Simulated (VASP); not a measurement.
These are revPBE GGA, VASP's PBE PAW potentials (set 64) (plane waves; VASP 6.6.1) values and carry that method's errors.

The input files of a VASP run:

**POSCAR**
```
Ta
1
   -1.6663184907     1.6663184907     1.6663184907
    1.6663184907    -1.6663184907     1.6663184907
    1.6663184907     1.6663184907    -1.6663184907
Ta
1
Direct
  0.0000000000   0.0000000000   0.0000000000
```

KPOINTS:
```
k-points along high-symmetry lines
15
Line-mode
Reciprocal
  0.000000   0.000000   0.000000 ! GAMMA
  0.500000  -0.500000   0.500000 ! H

  0.500000  -0.500000   0.500000 ! H
  0.000000  -0.000000   0.500000 ! N

  0.000000  -0.000000   0.500000 ! N
  0.000000   0.000000   0.000000 ! GAMMA

  0.000000   0.000000   0.000000 ! GAMMA
  0.250000   0.250000   0.250000 ! P

  0.250000   0.250000   0.250000 ! P
  0.500000  -0.500000   0.500000 ! H

  0.250000   0.250000   0.250000 ! P
  0.000000  -0.000000   0.500000 ! N
```

### INCAR
```
ALGO=Normal
EDIFF=1E-7
ENCUT=520
GGA=RE
ICHARG=11
ISMEAR=0
LASPH=.True.
LCHARG=.False.
LMAXMIX=6
LORBIT=11
LREAL=.False.
LWAVE=.False.
NELM=100
PREC=Accurate
SIGMA=0.05
SYSTEM=Ta
```

POTCAR, in this order: Ta_pv (PBE.64 set). Program: vasp_std. Read from the step before: CHGCAR.

Output of the run:

OSZICAR:
```
       N       E                     dE             d eps       ncg     rms          rms(c)
DAV:   1     0.480165761461E+02    0.48017E+02   -0.66464E+03  1620   0.116E+03
DAV:   2    -0.113273801381E+02   -0.59344E+02   -0.58527E+02  2136   0.249E+02
DAV:   3    -0.120247655437E+02   -0.69739E+00   -0.67365E+00  2022   0.264E+01
DAV:   4    -0.120307003593E+02   -0.59348E-02   -0.58259E-02  1892   0.161E+00
DAV:   5    -0.120307730397E+02   -0.72680E-04   -0.72598E-04  1905   0.132E-01
DAV:   6    -0.120307748868E+02   -0.18470E-05   -0.18470E-05  2026   0.131E-02
DAV:   7    -0.120307749403E+02   -0.53577E-07   -0.53699E-07  1732   0.152E-03
   1 F= -.12030775E+02 E0= -.12028111E+02  d E =-.532741E-02
```

**OUTCAR**
```
 val. band max:        6.0339090750   @ k =   0.0179   0.0179   0.0179

 cond. band min:       6.0391932814   @ k =   0.0000   0.0000   0.0357



 k-point     1 :       0.0000    0.0000    0.0000
  band No.  band energies     occupation
      1     -27.8762      2.00000
      2     -27.8762      2.00000
      3     -27.8762      2.00000
      4      -2.4772      2.00000
      5       6.0757      0.28089
      6       6.0757      0.28088
      7       6.0757      0.28088
      8       9.2572      0.00000
      9       9.2572      0.00000

 k-point     2 :       0.0357   -0.0357    0.0357
  band No.  band energies     occupation
      1     -27.8963      2.00000
      2     -27.8852      2.00000
      3     -27.8852      2.00000
      4      -2.3664      2.00000
      5       6.0586      0.55117
      6       6.0586      0.55116
      7       6.1281      0.01044
      8       9.0698      0.00000
      9       9.3202      0.00000

 k-point     3 :       0.0714   -0.0714    0.0714
  band No.  band energies     occupation
      1     -27.9537      2.00000
      2     -27.9118      2.00000
      3     -27.9118      2.00000
      4      -2.0407      2.00000
      5       6.0184      1.41212
      6       6.0184      1.41210
      7       6.2845      0.00000
      8       8.5570      0.00000
      9       9.5005      0.00000

 k-point     4 :       0.1071   -0.1071    0.1071
  band No.  band energies     occupation
      1     -28.0404      2.00000
      2     -27.9550      2.00000
      3     -27.9550      2.00000
      4      -1.5197      2.00000
      5       5.9837      1.87215
      6       5.9837      1.87215
      7       6.5424      0.00000
      8       7.8281      0.00000
      9       9.7706      0.00000

 k-point     5 :       0.1429   -0.1429    0.1429
  band No.  band energies     occupation
      1     -28.1453      2.00000
      2     -28.0126      2.00000
      3     -28.0126      2.00000
      4      -0.8360      2.00000
...
```

The density is held fixed in this step, so its total energy and stress have no physical meaning. Unless said otherwise, spin-orbit coupling is left out, though it shifts the bands of the heavy elements here.

The compound is Ta in the bcc structure. It was relaxed first. It is a metal: the "val. band max" and "cond. band min" in the log are only the sampled levels just below and above the Fermi level, not the edges of a gap. The occupations come from filling the k-points of this path alone, not a uniform mesh, so they and the Fermi level they imply are not those of the bulk metal.
